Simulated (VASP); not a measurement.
These are PBEsol GGA with spin-orbit coupling, VASP's PBE PAW potentials (set 64) (plane waves; VASP) values and carry that method's errors.

VASP input:

### INCAR
```
# general
SYSTEM       =ScGa3
PREC         =Accurate
ENCUT        =300
LREAL        =F
LASPH        =T

# electronic loop
EDIFF        =1E-6
NELM         =100
ALGO         =Normal
LMAXMIX      =4

# smearing
ISMEAR       =-1
SIGMA        =0.136

# functional
GGA          =PS
GGA_COMPAT   =F

# spin
MAGMOM       =12*0.0
LSORBIT      =T
LNONCOLLINEAR=T

# ions
ISIF         =2

# output
LWAVE        =F
LCHARG       =F
LORBIT       =11
```

File KPOINTS:
```
Automatic mesh
0
Gamma
11 11 11
0 0 0
```

### POSCAR
```
ScGa3
1
    4.0817600000     0.0000000000     0.0000000000
    0.0000000000     4.0817600000     0.0000000000
    0.0000000000     0.0000000000     4.0817600000
Sc Ga
1 3
Direct
  0.0000000000   0.0000000000   0.0000000000
  0.5000000000   0.5000000000   0.0000000000
  0.0000000000   0.5000000000   0.5000000000
  0.5000000000   0.0000000000   0.5000000000
```

POTCAR, in this order: Sc_sv Ga_d (PBE.64 set). Program: vasp_ncl.

What will the output report for the number of irreducible k-points (NKPTS), largest plane-wave count, number of space-group operations, FFT grid (NGX, NGY, NGZ)?

| Item | Result |
|---|---|
| number of irreducible k-points (NKPTS) | 56 |
| largest plane-wave count | 1626 |
| number of space-group operations | 48 |
| FFT grid (NGX, NGY, NGZ) | 24 × 24 × 24 |

The structure comes from a computed database's ScGa3 entry; how it stands against other phases isn't given here. The cell was not relaxed at this level. The run is one of a series of settings (GGA_COMPAT = .FALSE., LNONCOLLINEAR = .TRUE., LSORBIT = .TRUE., MAGMOM = 0.0 0.0 0.0 0.0 0.0 0.0 0.0 0.0 0.0 0.0 0.0 0.0, program vasp_ncl against the base run), some of them coarse on purpose.
